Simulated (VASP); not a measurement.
GaF: band structure with PBE0

GaF:

```xyz
2
Lattice="0.0000 2.5770 2.5770 2.5770 0.0000 2.5770 2.5770 2.5770 0.0000" Properties=species:S:1:pos:R:3 pbc="T T T"
Ga    1.2885    1.2885    1.2885
F     0.0000    0.0000    0.0000
```

The cell was built by a generator and needn't be a form met in nature.

```yaml
Program: VASP 6.6.1
Task: band structure
Functional: PBE0
Potentials_or_basis: VASP PAW PBE potentials, release 64 (Ga_d, F)
Cutoff: 520 eV
k_mesh: 5 × 5 × 5
Occupations: fermi-dirac, width 0.05 eV
Spin: no spin polarisation
Grid_for_exact_exchange_PRECFOCK: Fast
Exchange_at_q_=_0: truncated
Further_INCAR_settings: ALGO = Normal; EDIFF = 1e-06; NBANDS = 17
```

```yaml
Pressure: 14.4 GPa
Band_gap_along_the_path: 1.90 eV, direct
```

Levels at the corners of the path, in eV from the valence-band top:
```csv
point,band 7,band 8,band 9,band 10,band 11,band 12,band 13,band 14
Γ,-6.87,-6.87,-6.87,-6.06,8.47,8.47,8.47,12.90
X,-8.98,-7.53,-7.53,0.00,1.90,7.97,7.97,8.00
X,-8.98,-7.53,-7.53,0.00,1.90,7.97,7.97,8.00
W,-8.77,-7.80,-7.65,-0.05,3.37,5.52,6.43,11.69
W,-8.77,-7.80,-7.65,-0.05,3.37,5.52,6.43,11.69
K,-8.84,-7.89,-7.39,-0.24,2.98,5.46,8.10,10.05
K,-8.84,-7.89,-7.39,-0.24,2.98,5.46,8.10,10.05
Γ,-6.87,-6.87,-6.87,-6.06,8.47,8.47,8.47,12.90
Γ,-6.87,-6.87,-6.87,-6.06,8.47,8.47,8.47,12.90
L,-9.19,-7.11,-7.11,-1.83,2.83,8.29,8.29,12.29
L,-9.19,-7.11,-7.11,-1.83,2.83,8.29,8.29,12.29
U,-8.84,-7.89,-7.39,-0.24,2.98,5.46,8.10,10.05
U,-8.84,-7.89,-7.39,-0.24,2.98,5.46,8.10,10.05
W,-8.77,-7.80,-7.65,-0.05,3.37,5.52,6.43,11.69
W,-8.77,-7.80,-7.65,-0.05,3.37,5.52,6.43,11.69
L,-9.19,-7.11,-7.11,-1.83,2.83,8.29,8.29,12.29
L,-9.19,-7.11,-7.11,-1.83,2.83,8.29,8.29,12.29
K,-8.84,-7.89,-7.39,-0.24,2.98,5.46,8.10,10.05
U,-8.84,-7.89,-7.39,-0.24,2.98,5.46,8.10,10.05
X,-8.98,-7.53,-7.53,0.00,1.90,7.97,7.97,8.00
```

Run time: 26 min on 1 thread of Intel(R) Xeon(R) 6975P-C (Granite Rapids) (shared host), peak memory 0.21 GiB.

Caveat: the k mesh is coarse (spacing up to 0.42 Å⁻¹), so the values aren't converged, least of all with exact exchange; the PAW data sets were made with another functional, which shifts forces and pressure a little.
